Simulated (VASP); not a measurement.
# Si (I4_1/amd) in VASP: further runs

The runs below take Si through single point, with PBEsol.

All numbers are computed with VASP 6.6.1; they aren't measurements. Logs are shortened: lines on timing, memory, paths and dates and some standing lists are left out, and cuts for length are marked.

## 1. The cell of the first run

Symmetry: I4_1/amd, No. 141, tetragonal system. Conventional cell: a = 3.888 Å, b = 3.888 Å, c = 5.382 Å, α = 90.00°, β = 90.00°, γ = 90.00°. Within 3.1 Å of Si (site symmetry -4m2) lie 4 Si at 2.36 Å.

## 2. Single point, PBEsol

Input file INCAR:

```
SYSTEM = Si
ALGO     = Normal         ! electronic algorithm
EDIFF    = 1E-6           ! SCF threshold, eV
ENCUT    = 500            ! plane-wave cutoff, eV
GGA      = PS             ! functional
GGA_COMPAT= .False.      
ISIF     = 2              ! what is computed and relaxed
ISMEAR   = 0              ! smearing method
LASPH    = .True.         ! aspherical terms in the spheres
LCHARG   = .True.         ! write CHGCAR
LELF     = .True.         ! ELF
LREAL    = .False.        ! projectors in reciprocal space
LVHAR    = .True.       
LWAVE    = .False.        ! write WAVECAR
NBANDS   = 11             ! bands
NELM     = 120            ! most SCF steps
PREC     = Accurate       ! precision mode
SIGMA    = 0.01           ! smearing width, eV
```

Input file KPOINTS:

```
k-points
0
Gamma
  4 4 4
  0 0 0
```

Input file POSCAR:

```
Si
1.0
    0.0000000000      2.7494323955      2.6908804370
    2.7494323955      0.0000000000      2.6908804370
    2.7494323955      2.7494323955      0.0000000000
Si
2
Direct
    0.0000000000      0.0000000000      0.0000000000
    0.2500000000      0.2500000000      0.2500000000
```

Potentials or basis: VASP PAW PBE potentials, release 64 (Si).

Started as:

```sh
cat potpaw_PBE.64/Si/POTCAR > POTCAR
mpirun -np 1 vasp_std > vasp.out
```

OUTCAR:

```text
SYSTEM = Si
   EDIFF = 1E-6
   ENCUT = 500
   GGA = PS
   ISIF = 2
   ISMEAR = 0
   LASPH = .True.
   LREAL = .False.
   NELM = 120
   PREC = Accurate

 ion  position               nearest neighbor table
   1  0.000  0.000  0.000-   2 2.36   2 2.36   2 2.36   2 2.36
   2  0.250  0.250  0.250-   1 2.36   1 2.36   1 2.36   1 2.36

  LATTYP: Found a body centered tetragonal cell.
 ALAT       =     3.8882845825
 C/A-ratio  =     1.3840964466

  Lattice vectors:

 A1 = (   0.0000000000,  -2.7494323955,  -2.6908804370)
 A2 = (   0.0000000000,   2.7494323955,  -2.6908804370)
 A3 = (   2.7494323955,   0.0000000000,   2.6908804370)

Analysis of symmetry for initial positions (statically):
=====================================================================
 Subroutine PRICEL returns:
 Original cell was already a primitive cell.

 Routine SETGRP: Setting up the symmetry group for a
 body centered tetragonal supercell.

 Subroutine GETGRP returns: Found 16 space group operations
 (whereof  8 operations were pure point group operations)
 out of a pool of 16 trial point group operations.

The static configuration has the point symmetry D_2d.
 The point group associated with its full space group is D_4h.

Analysis of symmetry for dynamics (positions and initial velocities):
=====================================================================
 Subroutine PRICEL returns:
 Original cell was already a primitive cell.

 Routine SETGRP: Setting up the symmetry group for a
 body centered tetragonal supercell.

 Subroutine GETGRP returns: Found 16 space group operations
 (whereof  8 operations were pure point group operations)
 out of a pool of 16 trial point group operations.

The dynamic configuration has the point symmetry D_2d.
 The point group associated with its full space group is D_4h.

 Subroutine INISYM returns: Found 16 space group operations
 (whereof  8 operations are pure point group operations),
 and found     1 'primitive' translations

----------------------------------------------------------------------------------------

                                     Primitive cell

  volume of cell :      40.6828

  direct lattice vectors                    reciprocal lattice vectors
     0.000000000  2.749432395  2.690880437    -0.181855717  0.181855717  0.185812789
     2.749432395  0.000000000  2.690880437     0.181855717 -0.181855717  0.185812789
     2.749432395  2.749432395  0.000000000     0.181855717  0.181855717 -0.185812789

  length of vectors
     3.847104889  3.847104889  3.888284583     0.317284409  0.317284409  0.317284409

  position of ions in fractional coordinates (direct lattice)
[... 77 lines left out ...]
   PSTRESS=    0.0 pullay stress
   NELECT =       8.0000    total number of electrons
   NUPDOWN=      -1.0000    fix difference up-down
   EMIN   =  10.00;   EMAX   =-10.00  energy-range for DOS
   EFERMI =   0.00;   METHOD = LEGACY
   ISMEAR =     0;   SIGMA  =   0.01  broadening in eV -4-tet -1-fermi 0-gaus
   EFERMI_NEDOS =   21; number of points for ismear=-14 and -15
   IALGO  =     38    algorithm
   IMIX   =      4    mixing-type and parameters
     AMIX     =   0.40;   BMIX     =  1.00
     AMIX_MAG =   1.60;   BMIX_MAG =  1.00
  volume/ion in A,a.u.               =      20.34       137.27
  Fermi-wavevector in a.u.,A,eV,Ry     =   0.951995  1.799010 12.330885  0.906294
  Thomas-Fermi vector in A             =   2.080517
   LORBIT       =      0    0 simple, 1 ext, 2 COOP (PROOUT), +10 PAW based schemes
   GGA     = PS    functional components
   LHFCALC =     F    Hartree Fock is set to
   AEXX    =    0.0000 exact exchange contribution
   IVDW    =     0    specifies the selected vdW correction
   LEPSILON=     F    determine dielectric tensor
   LRPA    =     F    only Hartree local field effects (RPA)
 non-spin polarized calculation
 Gauss-broadening in eV      SIGMA  =   0.01
  energy-cutoff  :      500.00
  volume of cell :       40.68
 maximum number of plane-waves:      1044
   NGX = 13   NGY = 13   NGZ = 15

 number of electron       8.0000000 magnetization

 Free energy of the ion-electron system (eV)
  ---------------------------------------------------
  ext. energy  EPLUGINS =         0.00000000
  ---------------------------------------------------
  free energy    TOTEN  =       -11.29228377 eV

  energy without entropy =      -11.29228377  energy(sigma->0) =      -11.29228377

 E-fermi :   5.8702     XC(G=0):  -9.4716

 val. band max:        5.7738382402   @ k =   0.0000   0.0000   0.0000
 cond. band min:       6.1599666819   @ k =   0.5000   0.5000   0.0000
 fundamental gap:      0.3861284417
 Fermi energy:         5.8701652404

 k-point     1 :       0.0000    0.0000    0.0000
  band No.  band energies     occupation
      1      -6.2158      2.00000
      2       5.6281      2.00000
      3       5.6281      2.00000
      4       5.7738      2.00000
      5       8.1169      0.00000
      6       8.1945      0.00000
      7       8.1945      0.00000
      8       8.8146      0.00000
      9      13.1397      0.00000
     10      13.3064      0.00000
     11      13.5203      0.00000
[... 155 lines left out ...]
 k-point    13 :      -0.2500    0.2500    0.5000
  band No.  band energies     occupation
      1      -1.9721      2.00000
      2      -1.9721      2.00000
      3       1.8117      2.00000
      4       1.8117      2.00000
      5      10.0005      0.00000
      6      10.0005      0.00000
      7      10.7445      0.00000
      8      10.7445      0.00000
      9      15.8406      0.00000
     10      15.8406      0.00000
     11      18.2560      0.00000

------------------------ aborting loop because EDIFF is reached ----------------------------------------

  FORCE on cell =-STRESS in cart. coord.  units (eV):
  Direction    XX          YY          ZZ          XY          YZ          ZX
  --------------------------------------------------------------------------------------
  -------------------------------------------------------------------------------------
  Total       -0.3190679     -0.3190679      0.1743879      0.0000000      0.0000000     -0.0000000
  in kB      -12.5655997    -12.5655997      6.8677795      0.0000000      0.0000000     -0.0000000
  external PRESSURE =      -6.0878066 kB  Pullay stress =       0.0000000 kB

 VOLUME and BASIS-vectors are now :
 -----------------------------------------------------------------------------
  energy-cutoff  :      500.00
  volume of cell :       40.68
      direct lattice vectors                 reciprocal lattice vectors
     0.000000000  2.749432395  2.690880437    -0.181855717  0.181855717  0.185812789
     2.749432395  0.000000000  2.690880437     0.181855717 -0.181855717  0.185812789
     2.749432395  2.749432395  0.000000000     0.181855717  0.181855717 -0.185812789

 POSITION                                       TOTAL-FORCE (eV/Angst)
 -----------------------------------------------------------------------------------
      0.00000      0.00000      0.00000         0.000000      0.000000     -0.000000
      1.37472      1.37472      1.34544        -0.000000      0.000000      0.000000
 -----------------------------------------------------------------------------------
    total drift:                                0.000000      0.000000     -0.000000

  FREE ENERGIE OF THE ION-ELECTRON SYSTEM (eV)
  ---------------------------------------------------
  free  energy   TOTEN  =       -11.2922837662 eV

  energy  without entropy=      -11.2922837662  energy(sigma->0) =      -11.29228377
```

OSZICAR:

```text
N       E                     dE             d eps       ncg     rms          rms(c)
DAV:   1     0.628261258881E+01    0.62826E+01   -0.32388E+03   286   0.555E+02
DAV:   2    -0.109237355256E+02   -0.17206E+02   -0.16331E+02   372   0.783E+01
DAV:   3    -0.115294612853E+02   -0.60573E+00   -0.60431E+00   386   0.131E+01
DAV:   4    -0.115338995104E+02   -0.44382E-02   -0.44374E-02   346   0.147E+00
DAV:   5    -0.115339470027E+02   -0.47492E-04   -0.47491E-04   358   0.141E-01    0.496E+00
DAV:   6    -0.113678781121E+02    0.16607E+00   -0.83862E-02   327   0.119E+00    0.297E+00
DAV:   7    -0.112912291365E+02    0.76649E-01   -0.15441E-01   328   0.171E+00    0.183E-01
DAV:   8    -0.112921727726E+02   -0.94364E-03   -0.63533E-03   316   0.445E-01    0.824E-02
DAV:   9    -0.112922679037E+02   -0.95131E-04   -0.10967E-04   386   0.687E-02    0.568E-02
DAV:  10    -0.112922839676E+02   -0.16064E-04   -0.13165E-05   321   0.204E-02    0.748E-03
DAV:  11    -0.112922837662E+02    0.20142E-06   -0.78592E-07   316   0.446E-03
   1 F= -.11292284E+02 E0= -.11292284E+02  d E =-.444154E-44
```

Run time: 4.3 s. Hardware: 1 thread of Intel Xeon Platinum 8375C at 2.90GHz (Ice Lake), shared host; peak memory 0.14 GiB.

Results:

```yaml
Free_energy: -11.2923 eV
Pressure: -0.6 GPa
Band_gap_on_the_k_mesh: 0.39 eV, indirect (least direct gap 2.34 eV)
```

Caveat: the k points lie up to 0.50 Å⁻¹ apart; the PAW data sets were made with another functional, which shifts forces and pressure a little.

## 3. Single point, PBEsol

Input file INCAR:

```
PREC = Accurate ; ENCUT = 500
EDIFF = 1E-6 ; ISMEAR = 0
SIGMA = 0.01 ; LREAL = F
LASPH = T ; NELM = 120
ALGO = Normal ; ISIF = 2
LWAVE = F ; LCHARG = F
GGA = PS ; NBANDS = 11
GGA_COMPAT = F
```

Input file KPOINTS:

```
regular mesh
0
Gamma
  4 4 4
```

POSCAR is that of step 2.

Potentials or basis: VASP PAW PBE potentials, release 64 (Si).

Started as:

```sh
cat potpaw_PBE.64/Si/POTCAR > POTCAR
mpirun -np 1 vasp_std > vasp.out
```

Wall time 3.6 s (1 thread of Intel Xeon Platinum 8375C at 2.90GHz (Ice Lake), shared host); peak memory 0.14 GiB.

Results (log left out):

* Free energy: -11.2923 eV
* Pressure: -0.6 GPa
* Band gap on the k mesh: 0.39 eV, indirect (least direct gap 2.34 eV)

Stress tensor (GPa, compression positive):
```
-1.26  0.00  0.00
 0.00 -1.26  0.00
 0.00  0.00  0.69
```

Levels at points of the mesh, in eV from the valence-band top:
```tsv
k point	band 1	band 2	band 3	band 4	band 5	band 6	band 7	band 8
(0.00, 0.00, 0.00)	-11.99	-0.15	-0.15	0.00	2.34	2.42	2.42	3.04
(0.50, 0.00, 0.00)	-9.68	-7.05	-1.39	-1.19	1.28	3.08	3.26	7.37
(0.50, 0.50, 0.00)	-7.80	-7.80	-3.05	-3.05	0.39	0.39	9.80	9.80
(0.50, 0.00, 0.50)	-7.92	-7.92	-2.89	-2.89	0.56	0.56	9.76	9.76
```

Caveat: the k points lie up to 0.50 Å⁻¹ apart; the PAW data sets were made with another functional, which shifts forces and pressure a little.
